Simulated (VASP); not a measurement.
# Sm2O3H2 (Sm2(O)1(OH)2) in VASP: single point with PBE

Aim: the single point of Sm2O3H2 (Sm2(O)1(OH)2) with PBE.

All numbers are computed with VASP 6.6.1; they aren't measurements. Logs are shortened: lines on timing, memory, paths and dates and some standing lists are left out, and cuts for length are marked.

## 1. The cell of the first run

The cell holds a molecule in a box, 7 atoms: a = 12.240 Å, b = 9.000 Å, c = 15.290 Å, α = 90.00°, β = 90.00°, γ = 90.00°.

## 2. Single point, PBE, collinear spin, typed start (plane waves, scalar)

File INCAR:

```
SYSTEM = Sm2H2O3
  ALGO = Normal
  EDIFF = 1E-7
  ENCUT = 520
  GGA = PE
  ISIF = 2
  ISMEAR = 0
  ISPIN = 2
  LASPH = .True.
  LCHARG = .True.
  LELF = .True.
  LMAXMIX = 6
  LORBIT = 11
  LREAL = .False.
  LVHAR = .True.
  LWAVE = .False.
  MAGMOM = 6 6 0 0 0 0 0
  NBANDS = 39
  NELM = 150
  PREC = Accurate
  SIGMA = 0.01
```

File KPOINTS:

```
k-points
0
Gamma
  1 1 1
  0 0 0
```

File POSCAR:

```
Sm2H2O3
1.0
   12.2400000000      0.0000000000      0.0000000000
    0.0000000000      9.0000000000      0.0000000000
    0.0000000000      0.0000000000     15.2900000000
Sm O H
2 3 2
Direct
    0.3915637300      0.5000000000      0.6412465700
    0.3915637300      0.5000000000      0.3586716800
    0.3676470600      0.5000000000      0.4999588000
    0.5544428100      0.5000000000      0.7010804400
    0.5544428100      0.5000000000      0.2988378000
    0.6326258200      0.5000000000      0.7056082400
    0.6326258200      0.5000000000      0.2943100100
```

Potentials or basis: VASP PAW PBE potentials, release 64 (Sm, O, H).

Launch:

```console
$ cat potpaw_PBE.64/Sm/POTCAR potpaw_PBE.64/O/POTCAR potpaw_PBE.64/H/POTCAR > POTCAR
$ mpirun -np 1 vasp_gam > vasp.out
```

OUTCAR:

```text
SYSTEM = Sm2H2O3
   EDIFF = 1E-7
   ENCUT = 520
   GGA = PE
   ISIF = 2
   ISMEAR = 0
   ISPIN = 2
   LASPH = .True.
   LORBIT = 11
   LREAL = .False.
   NELM = 150
   PREC = Accurate

 ion  position               nearest neighbor table
   1  0.392  0.500  0.641-   3 2.18   4 2.19
   2  0.392  0.500  0.359-   3 2.18   5 2.19
   3  0.368  0.500  0.500-   2 2.18   1 2.18
   4  0.554  0.500  0.701-   6 0.96   1 2.19
   5  0.554  0.500  0.299-   7 0.96   2 2.19
   6  0.633  0.500  0.706-   4 0.96
   7  0.633  0.500  0.294-   5 0.96

  LATTYP: Found a simple orthorhombic cell.
 ALAT       =     9.0000000000
 B/A-ratio  =     1.3600000000
 C/A-ratio  =     1.6988888889

  Lattice vectors:

 A1 = (   0.0000000000,  -9.0000000000,   0.0000000000)
 A2 = (  12.2400000000,   0.0000000000,   0.0000000000)
 A3 = (   0.0000000000,   0.0000000000,  15.2900000000)

Analysis of symmetry for initial positions (statically):
=====================================================================
 Subroutine PRICEL returns:
 Original cell was already a primitive cell.

 Routine SETGRP: Setting up the symmetry group for a
 simple orthorhombic supercell.

 Subroutine GETGRP returns: Found  4 space group operations
 (whereof  2 operations were pure point group operations)
 out of a pool of  8 trial point group operations.

The static configuration has the point symmetry C_1h.
 The point group associated with its full space group is C_2v.

Analysis of symmetry for dynamics (positions and initial velocities):
=====================================================================
 Subroutine PRICEL returns:
 Original cell was already a primitive cell.

 Routine SETGRP: Setting up the symmetry group for a
 simple orthorhombic supercell.

 Subroutine GETGRP returns: Found  4 space group operations
 (whereof  2 operations were pure point group operations)
 out of a pool of  8 trial point group operations.

The dynamic configuration has the point symmetry C_1h.
 The point group associated with its full space group is C_2v.

Analysis of structural, dynamic, and magnetic symmetry:
=====================================================================
 Subroutine PRICEL returns:
 Original cell was already a primitive cell.

 Routine SETGRP: Setting up the symmetry group for a
 simple orthorhombic supercell.

 Subroutine GETGRP returns: Found  4 space group operations
 (whereof  2 operations were pure point group operations)
 out of a pool of  8 trial point group operations.

The overall configuration has the point symmetry C_1h.
 The point group associated with its full space group is C_2v.

 Subroutine INISYM returns: Found  4 space group operations
 (whereof  2 operations are pure point group operations),
 and found     1 'primitive' translations

----------------------------------------------------------------------------------------

                                     Primitive cell

  volume of cell :    1684.3464

  direct lattice vectors                    reciprocal lattice vectors
    12.240000000  0.000000000  0.000000000     0.081699346  0.000000000  0.000000000
     0.000000000  9.000000000  0.000000000     0.000000000  0.111111111  0.000000000
     0.000000000  0.000000000 15.290000000     0.000000000  0.000000000  0.065402224

  length of vectors
    12.240000000  9.000000000 15.290000000     0.081699346  0.111111111  0.065402224

  position of ions in fractional coordinates (direct lattice)
     0.391563730  0.500000000  0.641246570
     0.391563730  0.500000000  0.358671680
     0.367647060  0.500000000  0.499958800
     0.554442810  0.500000000  0.701080440
     0.554442810  0.500000000  0.298837800
     0.632625820  0.500000000  0.705608240
     0.632625820  0.500000000  0.294310010

  ion indices of the primitive-cell ions
   primitive index   ion index
                 1           1
                 2           2
                 3           3
                 4           4
                 5           5
                 6           6
                 7           7

----------------------------------------------------------------------------------------

 KPOINTS: k-points

Automatic generation of k-mesh.
 Grid dimensions read from file:
 generate k-points for:    1    1    1

 Generating k-lattice:

  Cartesian coordinates                     Fractional coordinates (reciprocal lattice)
     0.081699346  0.000000000  0.000000000     1.000000000  0.000000000  0.000000000
     0.000000000  0.111111111  0.000000000     0.000000000  1.000000000  0.000000000
     0.000000000  0.000000000  0.065402224     0.000000000  0.000000000  1.000000000

  Length of vectors
     0.081699346  0.111111111  0.065402224

  Shift w.r.t. Gamma in fractional coordinates (k-lattice)
     0.000000000  0.000000000  0.000000000

 Subroutine IBZKPT returns following result:
 ===========================================

 Found      1 irreducible k-points:

 Following reciprocal coordinates:
            Coordinates               Weight
  0.000000  0.000000  0.000000      1.000000
   k-points           NKPTS =      1   k-points in BZ     NKDIM =      1   number of bands    NBANDS=     39
   number of dos      NEDOS =    301   number of ions     NIONS =      7
   total plane-waves  NPLWV = 806400
   dimension x,y,z NGX =    96 NGY =   70 NGZ =  120
   dimension x,y,z NGXF=   192 NGYF=  140 NGZF=  240
   ions per type =               2   3   2
   NGX,Y,Z   is equivalent  to a cutoff of  13.04, 12.93, 13.05 a.u.
   NGXF,Y,Z  is equivalent  to a cutoff of  26.08, 25.86, 26.09 a.u.
 SYSTEM =  Sm2H2O3
   PREC   = accura    normal or accurate (medium, high low for compatibility)
   ISTART =      0    job   : 0-new  1-cont  2-samecut
   ICHARG =      2    charge: 1-file 2-atom 10-const
   ISPIN  =      2    spin polarized calculation?
   LNONCOLLINEAR =      F non collinear calculations
   LSORBIT =      F    spin-orbit coupling
   LASPH  =      T    aspherical Exc in radial PAW
   ENCUT  =  520.0 eV  38.22 Ry    6.18 a.u.  22.76 16.73 28.43*2*pi/ulx,y,z
   NELM   =    150;   NELMIN=  2; NELMDL= -5     # of ELM steps
   EDIFF  = 0.1E-06   stopping-criterion for ELM
   LREAL  =      F    real-space projection
   EDIFFG = 0.1E-05   stopping-criterion for IOM
   NSW    =      0    number of steps for IOM
   IBRION =     -1    ionic relax: 0-MD 1-quasi-New 2-CG
   NFREE  =      0    steps in history (QN), initial steepest desc. (CG)
   ISIF   =      2    stress and relaxation
   ISYM   =      2    0-nonsym 1-usesym 2-fastsym
   POTIM  = 0.5000    time-step for ionic-motion
   TEBEG  =    0.0;   TEEND  =   0.0 temperature during run
   PSTRESS=    0.0 pullay stress
   NELECT =      52.0000    total number of electrons
   NUPDOWN=      -1.0000    fix difference up-down
   EMIN   =  10.00;   EMAX   =-10.00  energy-range for DOS
   EFERMI =   0.00;   METHOD = LEGACY
   ISMEAR =     0;   SIGMA  =   0.01  broadening in eV -4-tet -1-fermi 0-gaus
   EFERMI_NEDOS =   21; number of points for ismear=-14 and -15
   IALGO  =     38    algorithm
   IMIX   =      4    mixing-type and parameters
     AMIX     =   0.40;   BMIX     =  1.00
     AMIX_MAG =   1.60;   BMIX_MAG =  1.00
  volume/ion in A,a.u.               =     240.62      1623.79
  Fermi-wavevector in a.u.,A,eV,Ry     =   0.513569  0.970505  3.588579  0.263753
  Thomas-Fermi vector in A             =   1.528105
   LORBIT       =     11    0 simple, 1 ext, 2 COOP (PROOUT), +10 PAW based schemes
   GGA     = PE    functional components
   LHFCALC =     F    Hartree Fock is set to
   AEXX    =    0.0000 exact exchange contribution
   IVDW    =     0    specifies the selected vdW correction
   LEPSILON=     F    determine dielectric tensor
   LRPA    =     F    only Hartree local field effects (RPA)
 spin polarized calculation
 Gauss-broadening in eV      SIGMA  =   0.01
  energy-cutoff  :      520.00
  volume of cell :     1684.35
 maximum number of plane-waves:     22663
 NGX is ok and might be reduce to    90
   NGX = 45   NGY = 33   NGZ = 57

 number of electron      52.0000010 magnetization      12.0000121

 Free energy of the ion-electron system (eV)
  ---------------------------------------------------
  ext. energy  EPLUGINS =         0.00000000
  ---------------------------------------------------
  free energy    TOTEN  =       -49.52342858 eV

  energy without entropy =      -49.52328045  energy(sigma->0) =      -49.52335451

 E-fermi :  -2.2277     XC(G=0):  -1.4490

 val. band max:       -2.2467863100   @ k =   0.0000   0.0000   0.0000
 cond. band min:      -2.2086291278   @ k =   0.0000   0.0000   0.0000
 fundamental gap:      0.0381571821
 Fermi energy:        -2.2277077189

 spin component 1

 k-point     1 :       0.0000    0.0000    0.0000
  band No.  band energies     occupation
      1     -42.5364      1.00000
      2     -42.5316      1.00000
      3     -23.2077      1.00000
      4     -22.9610      1.00000
      5     -22.6883      1.00000
      6     -22.3328      1.00000
[... 30 lines left out ...]
     37      -0.8030      0.00000
     38      -0.5759      0.00000
 Fermi energy:        -2.2277077189

 spin component 2

 k-point     1 :       0.0000    0.0000    0.0000
  band No.  band energies     occupation
      1     -39.9459      1.00000
      2     -39.9385      1.00000
      3     -22.3548      1.00000
      4     -22.2060      1.00000
      5     -21.5883      1.00000
      6     -20.4196      1.00000
[... 30 lines left out ...]
     37       1.2441      0.00000
     38       1.2601      0.00000
 [bands above 38 left out]

------------------------ aborting loop because EDIFF is reached ----------------------------------------

  FORCE on cell =-STRESS in cart. coord.  units (eV):
  Direction    XX          YY          ZZ          XY          YZ          ZX
  --------------------------------------------------------------------------------------
  -------------------------------------------------------------------------------------
  Total       -2.8169849     -0.2472289     -5.9831915      0.0000000      0.0000000      0.0000000
  in kB       -2.6795613     -0.2351681     -5.6913078      0.0000000      0.0000000      0.0000000
  external PRESSURE =      -2.8686791 kB  Pullay stress =       0.0000000 kB

 VOLUME and BASIS-vectors are now :
 -----------------------------------------------------------------------------
  energy-cutoff  :      520.00
  volume of cell :     1684.35
      direct lattice vectors                 reciprocal lattice vectors
    12.240000000  0.000000000  0.000000000     0.081699346  0.000000000  0.000000000
     0.000000000  9.000000000  0.000000000     0.000000000  0.111111111  0.000000000
     0.000000000  0.000000000 15.290000000     0.000000000  0.000000000  0.065402224

 POSITION                                       TOTAL-FORCE (eV/Angst)
 -----------------------------------------------------------------------------------
      4.79274      4.50000      9.80466         0.623067      0.000000     -0.815599
      4.79274      4.50000      5.48409         0.623067      0.000000      0.815599
      4.50000      4.50000      7.64437         0.356840      0.000000      0.000000
      6.78638      4.50000     10.71952        -1.173286      0.000000     -0.350336
      6.78638      4.50000      4.56923        -1.173286      0.000000      0.350336
      7.74334      4.50000     10.78875         0.371799      0.000000     -0.025470
      7.74334      4.50000      4.50000         0.371799      0.000000      0.025470
 -----------------------------------------------------------------------------------
    total drift:                               -0.001147     -0.000000      0.004815

  FREE ENERGIE OF THE ION-ELECTRON SYSTEM (eV)
  ---------------------------------------------------
  free  energy   TOTEN  =       -49.5234285754 eV

  energy  without entropy=      -49.5232804516  energy(sigma->0) =      -49.52335451

 total charge

# of ion       s       p       d       f       tot
--------------------------------------------------
    1        2.032   5.658   0.401   5.634  13.725
    2        2.032   5.658   0.401   5.634  13.725
    3        1.570   3.393   0.000   0.000   4.963
    4        1.557   3.533   0.000   0.000   5.090
    5        1.557   3.533   0.000   0.000   5.090
    6        0.637   0.131   0.000   0.000   0.767
    7        0.637   0.131   0.000   0.000   0.767
--------------------------------------------------
tot         10.022  22.036   0.802  11.267  44.127

 magnetization (x)

# of ion       s       p       d       f       tot
--------------------------------------------------
    1       -0.004  -0.102   0.068   5.542   5.504
    2       -0.004  -0.102   0.068   5.542   5.504
    3       -0.003  -0.089   0.000   0.000  -0.092
    4       -0.002  -0.030   0.000   0.000  -0.032
    5       -0.002  -0.030   0.000   0.000  -0.032
    6       -0.000  -0.000   0.000   0.000  -0.001
    7       -0.000  -0.000   0.000   0.000  -0.001
--------------------------------------------------
tot         -0.017  -0.353   0.136  11.084  10.850
```

Run time: 31 min. Hardware: 1 thread of Intel Xeon Platinum 8259CL at 2.50GHz (Skylake/Cascade Lake), shared host; peak memory 2 GiB.

Results:

```
Free energy                                           : -49.5234 eV
Largest force                                         : 1.224 eV/Å
Gap between the frontier levels                       : 0.04 eV
Net moment                                            : 12.00 μB per cell
Site moments                                          : Sm +5.50; O -0.09, -0.03; H -0.00 μB
Valence electrons inside the program's atomic spheres : Sm 13.72; O 4.96, 5.09; H 0.77
```

Forces on the atoms (eV/Å):
```
Sm   0.623  0.000 -0.816
Sm   0.623  0.000  0.816
O    0.357  0.000  0.000
O   -1.173  0.000 -0.350
O   -1.173  0.000  0.350
H    0.372  0.000 -0.025
H    0.372  0.000  0.025
```

Caveat: the magnetic or orbital state may not be the lowest; spin-orbit coupling is left out, which moves the levels of the heavy elements; without U or exact exchange the f levels are misplaced, which can close gaps and shift moments and volumes.
